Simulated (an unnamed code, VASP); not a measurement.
# SnS (honeycomb SnS, 3 layers, AB) in two plane-wave programs

Aim: how closely do two programs agree when they are given the same cell, functional and k mesh? Of the first pair: The structure shown is the start of the unnamed-code relaxation below; VASP solves that cell, so the two are compared at the walk's first step.

Calculated with the unnamed code; plane waves, with VASP 6.6.1 beside it; PBE with D3(BJ).

### 1. Starting point

The cell holds 6 atoms: 3 S and 3 Sn. Cell: a = 3.750 Å, b = 3.750 Å, c = 51.780 Å, α = 90.0°, β = 90.0°, γ = 120.0°. Vacuum lies along c.

### 2. The unnamed code: relaxation, PBE with D3(BJ)

The unnamed code runs on its default PAW (the set named soft_2) files.

The two programs are compared at the cell with which this relaxation starts, whose forces are those of its first step.

Input file input.yaml:

```yaml
crystal:
  lattice:
    - [3.75, 0.0, 0.0]
    - [-1.875, 3.2475952642, 0.0]
    - [0.0, 0.0, 51.7800000017]
  atoms:
    - { symbol: S, position: [0.6666666667, 0.3333333333, 0.3997682503] }
    - { symbol: Sn, position: [0.3333333333, 0.6666666667, 0.4279644651] }
    - { symbol: S, position: [0.0, 0.0, 0.4859018926] }
    - { symbol: Sn, position: [0.6666666667, 0.3333333333, 0.5140981074] }
    - { symbol: S, position: [0.6666666667, 0.3333333333, 0.5720355349] }
    - { symbol: Sn, position: [0.3333333333, 0.6666666667, 0.6002317497] }
  periodic: [true, true, false]
kpoints:
  mp_grid: { grid: [9, 9, 1] }
hamiltonian:
  xc: pbe
  dispersion: d3bj
scf:
  occupations: { method: fermi_dirac, width: 0.05 }
  convergence: { dr2_threshold: 1.0e-09 }
relax:
  f_tol: 0.015
  max_steps: 90
  cell: {}
output:
  write_potential: true
  write_density: true
  volumetric_format: npy
```

Launch:

```
$ dft run input.yaml --threads 4 --pin off --max-ram 6144MiB --backend cpu --events-out ev --progress --plain --runs-dir out
```

Numbers of over 12 decimals in the logs are rounded to 6 here.

Log:

```text
Warning: relax.cell: scf.convergence.dr2_threshold = 1e-9 eV is looser than the 1.4445843017e-10 eV advised for a relaxation that steers and ends on the stress (1e-10 eV for each atom of the cell: 6, times the square of relax.cell.stress_2d_tol = 0.05 N/m over 20.4 Å (the atoms' height at the walk's start and 5 Å past either face), 2.453e-2 GPa, over a crystal's default 0.05). What an SCF threshold leaves in a stress goes as its square root, and in the free energy as the threshold itself, and one threshold admits the most on a small cell: [figures from the program's tests cut] Set scf.convergence.dr2_threshold to 1.4445843017e-10 eV or tighter. [rest of the remark cut]
Engine: dft, x86_64-unknown-linux-gnu
Pseudopotentials: kind: paw
Pseudopotential: S, paw, valence charge 6, recommended cutoff 420 eV (normal), S.paw
Pseudopotential: Sn, paw, valence charge 14, recommended cutoff 420 eV (normal), Sn.paw
Functional definition: PBE
  parameter kappa = 0.804
  parameter beta = 0.066725
  exchange = pbe_x(kappa = kappa, mu = beta*pi^2/3)
  correlation = pbe_c(beta = beta)
Crystal: 6 atoms, lattice volume = 630.602 Å³
Basis set: ecut = 420 eV, 12401 PW (Γ), exchange–correlation on 54×54×720 points (8 copies of the dense FFT grid, shifted against one another)
Bands: 36, of which v1, the nominal top of the filled ones, is band 30 counted from 1 (29 counted from 0)
Symmetry: 6 space group operations
Space group: P3m1 (ITA 156), of the structure as read, at distance tolerance 8.6e-5 Å
k-points: 12 of 81 (time reversal used)
Non-local potential: S, projectors of the file, l = 0: 2, l = 1: 2, l = 2: 2
Non-local potential: Sn, projectors of the file, l = 0: 2, l = 1: 2, l = 2: 2, l = 3: 2
PAW form: soft (Blöchl's): semilocal exchange-correlation on the pseudo side does not see the compensation charge
PAW one-centre angular grid: S, 110 points (default); XC on 64 Gauss nodes
PAW one-centre angular grid: Sn, 590 points (default); XC on 64 Gauss nodes
Initial density: superposition of atomic densities (neutral atoms: chi_scale 0, normalization atom), corrected by the library's trained network
Initial wavefunctions: pseudopotential atomic-orbital guess
Functional: x = pbe(κ = 0.804, μ = 0.219515), c = pbe(β = 0.066725)
SCF iter   1: F=—  HF=-20782.058704 eV  |F-HF|=—  |Δ(HF+E_count)|=         —  Δρ=1.96e-3  dr2=1.83e-1  ethr=1.77e-3  ⟨swp⟩=12.4  Hψ=2726  notcnv=0
preconditioner: auto → LDOS  [insulator: Δε(μ)=0.369 eV  Ē_g=8.010 eV  σ=0.050 eV  W_gap=0.95  n_scr=30 (ndim 8)  ℏωp=8.1 eV  f_vac=0.721  D(μ)=0.12/eV (n_scr^D=2)  ε∞_Penn≈2.0  β→1.0]
SCF iter   2: F=—  HF=-20782.064442 eV  |F-HF|=—  |Δ(HF+E_count)|=   5.74e-3  Δρ=2.69e-3  dr2=2.95e-1  ethr=3.05e-4  ⟨swp⟩=4.2  Hψ=1092  notcnv=0  defer=5
SCF iter   3: F=—  HF=-20782.024857 eV  |F-HF|=—  |Δ(HF+E_count)|=   3.96e-2  Δρ=4.54e-4  dr2=7.94e-3  ethr=3.05e-4  ⟨swp⟩=4.1  Hψ=840  notcnv=0  defer=5
SCF iter   4: F=—  HF=-20782.025087 eV  |F-HF|=—  |Δ(HF+E_count)|=   2.31e-4  Δρ=4.08e-4  dr2=9.14e-3  ethr=1.32e-5  ⟨swp⟩=3.4  Hψ=1004  notcnv=0  defer=4
SCF iter   5: F=—  HF=-20782.024037 eV  |F-HF|=—  |Δ(HF+E_count)|=   1.05e-3  Δρ=7.72e-5  dr2=3.74e-5  ethr=1.32e-5  ⟨swp⟩=2.0  Hψ=538  notcnv=0  defer=5
SCF iter   6: F=—  HF=-20782.024121 eV  |F-HF|=—  |Δ(HF+E_count)|=   8.34e-5  Δρ=3.41e-5  dr2=1.57e-5  ethr=6.23e-8  ⟨swp⟩=3.9  Hψ=1122  notcnv=0  defer=5
SCF iter   7: F=—  HF=-20782.024124 eV  |F-HF|=—  |Δ(HF+E_count)|=   2.94e-6  Δρ=9.75e-6  dr2=1.26e-6  ethr=2.61e-8  ⟨swp⟩=2.7  Hψ=812  notcnv=0  defer=5
SCF iter   8: F=—  HF=-20782.024146 eV  |F-HF|=—  |Δ(HF+E_count)|=   2.27e-5  Δρ=4.17e-6  dr2=4.10e-7  ethr=2.10e-9  ⟨swp⟩=3.0  Hψ=888  notcnv=0  defer=4
SCF iter   9: F=—  HF=-20782.024146 eV  |F-HF|=—  |Δ(HF+E_count)|=   4.87e-8  Δρ=1.64e-6  dr2=4.32e-8  ethr=6.83e-10  ⟨swp⟩=2.8  Hψ=646  notcnv=0  defer=4
SCF iter  10: F=—  HF=-20782.024146 eV  |F-HF|=—  |Δ(HF+E_count)|=   3.43e-8  Δρ=6.23e-7  dr2=3.81e-9  ethr=7.20e-11  ⟨swp⟩=3.2  Hψ=851  notcnv=0  defer=4
SCF iter  11: F=—  HF=-20782.024146 eV  |F-HF|=—  |Δ(HF+E_count)|=   7.30e-9  Δρ=2.14e-7  dr2=1.10e-9  ethr=1.67e-12  ⟨swp⟩=11.8  Hψ=3557  notcnv=0
SCF iter  12: F=-20782.024146 eV  HF=-20782.024146 eV  |F-HF|=4.44e-10  |Δ(HF+E_count)|=  7.82e-10  Δρ=8.64e-8  dr2=1.65e-10  ethr=1.67e-12  ⟨swp⟩=10.2  Hψ=2956  notcnv=0
SCF 1 converged in 12 iterations: F = -20782.024146 eV  dr2 = 1.65e-10
[...]
SCF 11 converged in 9 iterations: F = -20782.192902 eV  dr2 = 3.41e-10
relax step  11: F+E_penalty+E_count = -20782.19290212 eV  Δ(F+E_penalty+E_count) = -1.746e-4 eV  max|allowed force component| = 1.249e-2 eV/Å  Δτ_max = 0.0057 Å  P = +0.003 N/m  Ω = 627.498 Å³  energy of the carried Pulay correction = +1.499e-4 eV  fix = [c, alpha, beta]  reactions: c +0.000 N/m  (9 SCF iters, accepted)
Initial wavefunctions: pseudopotential atomic-orbital guess (no wavefunctions were taken with the density)
iter 1 solved again at ethr=1.17e-6 eV; its pass at ethr=3.10e-3 eV (dr2=7.04e-4 eV) is discarded
SCF iter   1: F=—  HF=-20782.192774 eV  |F-HF|=—  |Δ(HF+E_count)|=         —  Δρ=2.68e-6  dr2=1.95e-8  ethr=1.17e-6  ⟨swp⟩=4.5  Hψ=4209  notcnv=0
eigensolver tolerance schedule: the retry pair's looser diagonalisation over-reported the residual by 35995.50 of it (diagonalisation noise at an unbounded share of the residual, at the tolerance the schedule requests for it); recorded, not acted on — ethr = c·dr2/N_el stays at c = 1.0e-1
preconditioner: auto → LDOS  [insulator: Δε(μ)=0.264 eV  Ē_g=7.959 eV  σ=0.050 eV  W_gap=0.86  n_scr=30 (ndim 8)  ℏωp=8.1 eV  f_vac=0.707  D(μ)=0.54/eV (n_scr^D=6)  ε∞_Penn≈2.0  β→1.0]
SCF iter   2: F=—  HF=-20782.192752 eV  |F-HF|=—  |Δ(HF+E_count)|=   2.22e-5  Δρ=2.81e-6  dr2=5.63e-8  ethr=3.26e-11  ⟨swp⟩=6.1  Hψ=1934  notcnv=0
SCF iter   3: F=—  HF=-20782.192752 eV  |F-HF|=—  |Δ(HF+E_count)|=   1.76e-8  Δρ=1.19e-6  dr2=5.65e-9  ethr=3.26e-11  ⟨swp⟩=2.1  Hψ=799  notcnv=0
SCF iter   4: F=—  HF=-20782.192752 eV  |F-HF|=—  |Δ(HF+E_count)|=  5.06e-10  Δρ=7.04e-7  dr2=1.35e-8  ethr=9.42e-12  ⟨swp⟩=3.1  Hψ=904  notcnv=0
SCF iter   5: F=—  HF=-20782.192752 eV  |F-HF|=—  |Δ(HF+E_count)|=   1.14e-9  Δρ=3.55e-7  dr2=2.15e-9  ethr=9.42e-12  ⟨swp⟩=2.8  Hψ=704  notcnv=0
SCF iter   6: F=-20782.192752 eV  HF=-20782.192752 eV  |F-HF|=1.38e-10  |Δ(HF+E_count)|=  9.09e-11  Δρ=5.06e-8  dr2=6.16e-11  ethr=1.67e-12  ⟨swp⟩=13.2  Hψ=3945  notcnv=0
SCF 12 converged in 6 iterations: F = -20782.192752 eV  dr2 = 6.16e-11
relax step  12: F+E_penalty+E_count = -20782.19275170 eV  Δ(F+E_penalty+E_count) = +1.504e-4 eV  max|allowed force component| = 1.245e-2 eV/Å  Δτ_max = 0.0000 Å  P = +0.002 N/m  Ω = 627.498 Å³  fix = [c, alpha, beta]  reactions: c +0.000 N/m  stress off target by 2.49e-3 N/m on what of the cell is left free  SCF on the basis re-selected at this cell (its energy is not comparable with the rows above)  (6 SCF iters)
basis re-selected at this cell: Δ(F+E_penalty+E_count) = +1.504e-4 eV, ΔP = -0.001 N/m vs the last step (what re-selecting the basis moved, of the pressure what is left beyond the Pulay correction that the steps carried, after the strain that the cell walked since its last selection, with what the two solves' SCF thresholds leave and, on support functions, any second-order correction that the steps lacked; it is no m [...]
WARN: The output density's exchange-correlation potential varies sharply where the density is thin. Do not read a vacuum level from v_tot or v_xc, or from such a field of the output density. On a cell that repeats whose density bears no net charge and no dipole along the vacuum's axis use v_es (v_loc + v_h of the components); under efield.dipole_correction with no amplitude use v_es + v_field, which holds any externa [...]
SCF converged after 6 iterations
Free energy (F): -20782.192752 eV
Harris-Foulkes:  -20782.192752 eV  (|F-HF|=1.38e-10)
Internal energy: -20782.187062 eV  (E = F + TS)
E sigma→0 (E₀):  -20782.189907 eV
Entropy (-TS):   -0.005689 eV (-0.948 meV/atom)
Fermi energy:    -4.670812 eV
--- Per-component energies (eV) ---
  E_band       = -1106.295482
  E_kinetic    = 874.871502
  E_local      = -227473.000222  (includes V_loc(G=0)·N_el)
  E_nonlocal   = -11.157200
  E_hartree    = 113562.051200
  E_xc         = -1437.974655
  E_vxc        = -548.118531  (∫ρ·V_xc dr)
  E_paw        = -14205.141748  (= ΣΔE_a)
  E_vpaw       = -1072.994422  (= ΣTr[D̂ρ^β])
  E_aug_tail   = 0.000003  (compensation charges beyond the density's cutoff)
  E_ewald      = 107909.597952
  E_disp       = -1.433895  (pairwise vdW)
  E_smearing   = -0.005689  (= −TS)
  E_closure    = -0.000000  (closes the sum)
  Σ components = -20782.192752   (vs F -20782.192752, Δ=0.00e0)
--- Forces (eV/Å), atoms counted from 1 ---
  atom   1  S     -0.00000000    -0.00000000     0.01174788
  atom   2  Sn    -0.00000000    -0.00000000    -0.01244522
  atom   3  S      0.00000000     0.00000000     0.00831589
  atom   4  Sn    -0.00000000    -0.00000000    -0.00653989
  atom   5  S      0.00000000     0.00000000     0.00067725
  atom   6  Sn    -0.00000000    -0.00000000    -0.00175583
  max |Σ_I F_I| component: 9.79e-8 eV/Å
--- 2D stress c σ (N/m, compression-positive) ---
        0.002495      -0.000000       0.000000
       -0.000000       0.002495      -0.000000
        0.000000      -0.000000       0.000000
  P = ½ c Tr σ = 0.0025 N/m
--- Band table (eV; the first three rows and the last of 12) ---
  k-point 0: bands = [... 26 lower, -6.5731, -5.8110, -5.8110, -4.9378, -4.0865, -3.1609, -1.9082, -1.6417, ... 2 higher]
  k-point 1: bands = [... 26 lower, -6.5116, -6.3699, -5.9602, -4.8167, -3.6013, -2.7314, -1.9315, -1.6631, ... 2 higher]
  k-point 2: bands = [... 26 lower, -7.1588, -6.2991, -6.2444, -4.9349, -3.7064, -2.9379, -2.2817, -1.9930, ... 2 higher]
  k-point 11: bands = [... 26 lower, -7.3329, -7.2783, -6.5647, -5.8220, -4.4580, -3.6737, -2.9786, -2.7580, ... 2 higher]
  the weakly bound empty levels are not read free of the cell's end (no_gap_told)
--- Relaxed structure (11 steps of the walk, 10 accepted, 1 SCFs on fresh bases) ---
  F+E_penalty+E_count = -20782.19275170 eV   max|allowed force component| = 1.245e-2 eV/Å   (the final SCF, on the basis selected at the relaxed cell)
  cell:  # Å, volume = 627.4985 Å³
    - [3.740761, 0, 0]
    - [-1.870381, 3.239594, 0]
    - [0, 0, 51.7800000017]
  atoms:
    - { symbol: S, position: [0.666667, 0.333333, 0.395485] }
    - { symbol: Sn, position: [0.333333, 0.666667, 0.423593] }
    - { symbol: S, position: [-3.5130413271240295e-17, -2.1491942934574216e-17, 0.480838] }
    - { symbol: Sn, position: [0.666667, 0.333333, 0.509311] }
    - { symbol: S, position: [0.666667, 0.333333, 0.581177] }
    - { symbol: Sn, position: [0.333333, 0.666667, 0.609596] }
```

It took 2.1 min on 4 threads of Intel Xeon Platinum 8259CL at 2.50GHz (Skylake/Cascade Lake), shared host; peak memory 1.1 GiB.

The column dr2 measures how far the density is from self-consistency, as an energy; F and HF (Harris–Foulkes) agree once it is small.

[end of part 1 of 2]

[Lines on the potential files, build, host, timing and source positions are cut from VASP's logs without a mark.]

[Logs are printed without paths, hosts, clocks, repeated set-up lines and the standing remarks that a program may print on its own settings, such as how far it seeks lower states.]

[Hosts, paths, dates, database ids (printed as entryN), source tags and the programs' standing remarks are cut or masked in the printed files.]

[VASP runs that did not converge can be left out without a line of their own.]
